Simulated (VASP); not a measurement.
A 62-atom supercell of GaAs (zinc blende) holds Ga vacancy with a neighbouring As vacancy in charge state +0. It is run twice: without spin polarisation (every level shared equally by both spins, 0 μB), and spin-polarised with the total moment held at 2 μB. An open-shell singlet, with opposite local moments, isn't tried. Energies are single points on PBE-relaxed positions, computed with HSE06 screened hybrid, VASP's PBE PAW potentials (set 64) (plane waves; VASP). Run with PREC = Normal, LREAL = Auto, ISYM = 0, EDIFF = 1E-5, 400 eV cut-off, 1×1×1 Γ-centred mesh, Gaussian smearing of 0.050 eV, potentials Ga As.

The supercell is sampled at Γ alone, which is coarse: total energies, pressure and levels can be off, energies of defects by several tenths of an eV.

Task: Which of these two states lies lower, and by how much?

Result: The state with 2 μB lies lower than the non-spin-polarised one, by 0.29 eV. The latter has partly filled levels at the Fermi energy, and an open-shell singlet could lie below it, so this isn't a true singlet–triplet splitting.

The cell is a supercell with a defect, built from GaAs (zinc blende). The cell's shape and the atoms' positions come from PBE relaxations.
